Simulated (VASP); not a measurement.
All values below come from PBEsol GGA, VASP's PBE PAW potentials (set 64) (plane waves; VASP).

Input for VASP

File KPOINTS:
```
Automatic mesh
0
Gamma
11 11 11
0 0 0
```

INCAR:
```
# general
SYSTEM  = Na2O
PREC    = Accurate
ENCUT   = 520
LREAL   = .FALSE.
LASPH   = .TRUE.
NBANDS  = 42

# electronic loop
EDIFF   = 1E-7
NELM    = 100
ALGO    = Normal

# smearing
ISMEAR  = 0
SIGMA   = 0.01

# functional
GGA     = PS

# output
LWAVE   = .FALSE.
LCHARG  = .FALSE.
NEDOS   = 1001

# other
LOPTICS = .TRUE.
CSHIFT  = 0.1
```

File POSCAR:
```
Na2O
1
    0.0000000000     2.7658664290     2.7658664290
    2.7658664290    -0.0000000000     2.7658664290
    2.7658664290     2.7658664290     0.0000000000
Na O
2 1
Direct
  0.2500000000   0.2500000000   0.2500000000
  0.7500000000   0.7500000000   0.7500000000
  0.0000000000   0.0000000000   0.0000000000
```

POTCAR, in this order: Na_pv O (PBE.64 set). Program: vasp_std.

The dielectric response may not be converged in the k-mesh; for small gaps it tends to come out too large.

Question: What does the run give for the energy per atom (σ→0)?

Answer: 
```yaml
energy per atom (σ→0): -3.886 eV/atom
```

OSZICAR:
```
...
DAV:  10    -0.116593470783E+02    0.58209E-03   -0.73829E-04  5548   0.162E-01    0.511E-02
DAV:  11    -0.116592697763E+02    0.77302E-04   -0.20280E-04  6348   0.507E-02    0.103E-02
DAV:  12    -0.116592771559E+02   -0.73796E-05   -0.18263E-05  5352   0.169E-02    0.683E-03
DAV:  13    -0.116592763674E+02    0.78848E-06   -0.26218E-06  6048   0.566E-03    0.143E-03
DAV:  14    -0.116592762565E+02    0.11090E-06   -0.19835E-07  5368   0.137E-03    0.248E-04
DAV:  15    -0.116592762641E+02   -0.76268E-08   -0.33592E-09  2752   0.205E-04
   1 F= -.11659276E+02 E0= -.11659276E+02  d E =-.149646E-31
 imaginary and real dielectric function
```

The compound is Na2O in the antifluorite structure. It was relaxed first.
